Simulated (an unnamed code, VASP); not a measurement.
# BAs in two plane-wave programs

Wanted: the spread between two codes on one cell, functional and k mesh. The cell is taken from a series of runs on this material, whose earlier steps may have relaxed, scaled, displaced or heated it; both programs get it as it stands.

Calculated with the unnamed code; plane waves, with VASP 6.6.1 beside it; PBE.

**1. Starting point**

The cell holds 2 atoms: 1 B and 1 As. Cell: a = 3.283 Å, b = 3.283 Å, c = 23.800 Å, α = 90.0°, β = 90.0°, γ = 120.0°. Vacuum lies along c.

**2. The unnamed code: zone-centre phonons, PBE, pair 1**

The unnamed code runs on its PAW soft_1 files.

Second derivatives magnify differences that forces hide, and they need a tight electronic threshold.

input.yaml

```yaml
crystal:
  lattice:
    - [3.2829342712, 0.0, 0.0]
    - [-1.6414671356, 2.8431044778, 0.0]
    - [0.0, 0.0, 23.8]
  atoms:
    - { symbol: B, position: [0.3333333333, 0.6666666667, 0.4201680672] }
    - { symbol: As, position: [0.6666666667, 0.3333333333, 0.4201680672] }
  periodic: [true, true, false]
kpoints:
  mp_grid: { grid: [9, 9, 1] }
hamiltonian:
  xc: pbe
  pseudopotentials: { kind: paw, paw: { folder: soft_1 } }
scf:
  occupations: { method: fixed }
output:
  eigenvalues: true
phonons:
  method: dfpt
```

Command:

```bash
$ dft run input.yaml --threads 4 --pin off --max-ram 16384MiB --backend cpu --events-out ev --progress --plain --runs-dir out
```

Numbers of over 12 decimals in the logs are rounded to 6 here.

The program printed:

```text
Warning: crystal.symmetry: narrowed to the stabiliser of the run's FFT grids — unitary ops 12 → 6. A phonons.method: dfpt run fills in the rows of the dynamical matrix that it does not solve by its symmetry operations, which is exact only for operations that map its FFT grids onto themselves: filled in by any other, the frequencies could depend on the order in which like atoms are typed, or, by more than the grids' own error, on where the crystal sits among the grids' points. Excluded: 6 operations. The run can therefore solve more perturbations, solve them on more k-points, or both, and cost more. [rest of the remark cut]
Engine: dft, aarch64-unknown-linux-gnu
Pseudopotentials: kind: paw
Pseudopotential: B, paw, valence charge 3, recommended cutoff 420 eV (normal), soft_1/B.paw
Pseudopotential: As, paw, valence charge 15, recommended cutoff 420 eV (normal), soft_1/As.paw
Functional definition: PBE
  parameter kappa = 0.804
  parameter beta = 0.066725
  exchange = pbe_x(kappa = kappa, mu = beta*pi^2/3)
  correlation = pbe_c(beta = beta)
Crystal: 2 atoms, lattice volume = 222.143 Å³
Basis set: ecut = 420 eV, 4423 PW (Γ), exchange–correlation on 48×48×320 points (8 copies of the dense FFT grid, shifted against one another)
Bands: 13, of which v1, the nominal top of the filled ones, is band 9 counted from 1 (8 counted from 0)
Symmetry: 12 space group operations
k-points: 25 of 81 (irreducible under 2 space group operations, time reversal used)
Non-local potential: B, projectors of the file, l = 0: 2, l = 1: 2, l = 2: 1
Non-local potential: As, projectors of the file, l = 0: 2, l = 1: 2, l = 2: 3, l = 3: 1
PAW form: soft (Blöchl's): semilocal exchange-correlation on the pseudo side does not see the compensation charge
PAW one-centre angular grid: B, 110 points (default); XC on 64 Gauss nodes
PAW one-centre angular grid: As, 590 points (default); XC on 64 Gauss nodes
Initial density: superposition of atomic densities (neutral atoms: chi_scale 0, normalization atom)
Initial wavefunctions: pseudopotential atomic-orbital guess
Functional: x = pbe(κ = 0.804, μ = 0.219515), c = pbe(β = 0.066725)
SCF iter   1: F=—  HF=-5012.155087 eV  |F-HF|=—  |Δ(HF+E_count)|=         —  Δρ=3.10e-2  dr2=3.06e0  ethr=3.10e-3  ⟨swp⟩=5.8  Hψ=1932  notcnv=0  defer=42
preconditioner: auto → none  [insulator: Δε(μ)=0.422 eV  Ē_g=12.150 eV  n_scr=12 (ndim 8)  ℏωp=7.0 eV  f_vac=0.792  ε∞_Penn≈1.3]
SCF iter   2: F=—  HF=-5011.362996 eV  |F-HF|=—  |Δ(HF+E_count)|=   7.92e-1  Δρ=1.35e-2  dr2=4.33e-1  ethr=3.10e-3  ⟨swp⟩=4.7  Hψ=907  notcnv=0  defer=43
SCF iter   3: F=—  HF=-5011.255226 eV  |F-HF|=—  |Δ(HF+E_count)|=   1.08e-1  Δρ=5.31e-3  dr2=3.65e-2  ethr=2.40e-3  ⟨swp⟩=2.7  Hψ=660  notcnv=0  defer=44
SCF iter   4: F=—  HF=-5011.250669 eV  |F-HF|=—  |Δ(HF+E_count)|=   4.56e-3  Δρ=1.24e-3  dr2=2.09e-3  ethr=2.03e-4  ⟨swp⟩=3.7  Hψ=686  notcnv=0  defer=47
SCF iter   5: F=—  HF=-5011.250504 eV  |F-HF|=—  |Δ(HF+E_count)|=   1.65e-4  Δρ=2.21e-4  dr2=6.93e-5  ethr=1.16e-5  ⟨swp⟩=3.2  Hψ=695  notcnv=0  defer=50
SCF iter   6: F=—  HF=-5011.250521 eV  |F-HF|=—  |Δ(HF+E_count)|=   1.67e-5  Δρ=3.76e-5  dr2=1.82e-6  ethr=3.85e-7  ⟨swp⟩=3.1  Hψ=605  notcnv=0  defer=50
SCF iter   7: F=—  HF=-5011.250515 eV  |F-HF|=—  |Δ(HF+E_count)|=   5.79e-6  Δρ=9.14e-6  dr2=2.66e-7  ethr=1.01e-8  ⟨swp⟩=3.0  Hψ=575  notcnv=0  defer=48
SCF iter   8: F=—  HF=-5011.250515 eV  |F-HF|=—  |Δ(HF+E_count)|=   6.98e-8  Δρ=1.40e-6  dr2=6.34e-9  ethr=1.48e-9  ⟨swp⟩=2.5  Hψ=482  notcnv=0  defer=48
SCF iter   9: F=—  HF=-5011.250515 eV  |F-HF|=—  |Δ(HF+E_count)|=   1.28e-9  Δρ=2.60e-7  dr2=1.61e-10  ethr=3.52e-11  ⟨swp⟩=3.1  Hψ=620  notcnv=0  defer=48
SCF iter  10: F=-5011.250515 eV  HF=-5011.250515 eV  |F-HF|=1.46e-11  |Δ(HF+E_count)|=  5.28e-11  Δρ=1.97e-8  dr2=7.79e-13  ethr=1.00e-12  ⟨swp⟩=17.2  Hψ=3083  notcnv=0
SCF 1 converged in 10 iterations: F = -5011.250515 eV  dr2 = 7.79e-13
  greatest PAW one-centre occupation: 0.999 electrons in one spin orbital (limit 2), on the As atom at site 1 (counted from 0), in its partial waves of l = 2
DFPT response loops at Γ: preconditioner auto → none (the input reference at scf.mixing.eps_inf says where Resta's filter doesn't serve); β = 0.50; Broyden in place of MSR1
SCF converged after 10 iterations
Free energy (F): -5011.250515 eV
Harris-Foulkes:  -5011.250515 eV  (|F-HF|=1.46e-11)
Internal energy: -5011.250515 eV  (E = F + TS)
E sigma→0 (E₀):  -5011.250515 eV
Fermi energy:    -4.756349 eV
--- Per-component energies (eV) ---
  E_band       = -490.816056
  E_kinetic    = 147.686674
  E_local      = -18886.219646  (includes V_loc(G=0)·N_el)
  E_nonlocal   = -384.020593
  E_hartree    = 9429.614547
  E_xc         = -102.999240
  E_vxc        = -111.987950  (∫ρ·V_xc dr)
  E_paw        = -2092.116370  (= ΣΔE_a)
  E_vpaw       = -115.503623  (= ΣTr[D̂ρ^β])
  E_aug_tail   = -0.000002  (compensation charges beyond the density's cutoff)
  E_ewald      = 6876.804116
  E_smearing   = -0.000000  (= −TS)
  E_closure    = -0.000000  (closes the sum)
  Σ components = -5011.250515   (vs F -5011.250515, Δ=0.00e0)
--- Band table (eV; the first three rows and the last of 25) ---
  k-point 0: bands = [... 5 lower, -19.0715, -9.0716, -6.2099, -6.2099, -1.2911 (-1.2913°), -0.2653 (-0.2786°), 0.1194, 0.3862]
  k-point 1: bands = [... 5 lower, -18.8879, -8.8630, -7.2690, -6.6041, -1.0712 (-1.0713°), -0.2627 (-0.2628°), -0.0425, 0.7105]
  k-point 2: bands = [... 5 lower, -18.3476, -9.3568, -8.2478, -7.3813, -0.9702 (-0.9702°), -0.3940 (-0.3942°), 0.5263, 0.8902]
  k-point 24: bands = [... 5 lower, -17.0294, -11.6864, -9.7157, -6.7011, -1.8919, 0.9758 (0.9758°), 1.4314, 2.2271]
  ° read free of the cell's end (the report's vacuum.weakly_bound_levels)
--- Phonons (Γ-DFPT): 4 representative perturbations + reference, on 25 of 81 k-points (Σ response iterations 17) ---
  ASR residual: 6.125e-5 → 0.000e0 eV/Å²; symmetrization residual: 1.848e-6 eV/Å²
  The last average, over the group as it would stand without the narrowing to the FFT grids, took up to 7.105e-15 eV/Å² of the zone centre's force constants
  ASR residual per site (eV/Å²): 6.12e-5 3.30e-5
  Γ frequencies (cm⁻¹): 0.00 0.00 0.00 146.12 902.53 902.53
  non-analytic LO–TO correction: not included (Born effective charges unavailable; polar crystals: no LO–TO splitting at Γ)
```

It took 8.3 s on 4 threads of Arm Neoverse V2, shared host; peak memory 0.69 GiB.

In the SCF lines HF is the Harris–Foulkes energy and dr2 the Hartree energy of the density residual, in eV; the loop may stop once dr2 is under the threshold and the program's other checks hold. Hψ counts applications of the Hamiltonian.

(Part 1 of 3 ends here.)

[Lines on the potential files, build, host, timing and source positions are cut from VASP's logs without a mark.]

[Logs are printed without paths, hosts, clocks, repeated set-up lines and the standing remarks that a program may print on its own settings, such as how far it seeks lower states.]

[Hosts, paths, dates, database ids (printed as entryN), source tags and the programs' standing remarks are cut or masked in the printed files.]

[VASP runs that did not converge can be left out without a line of their own.]
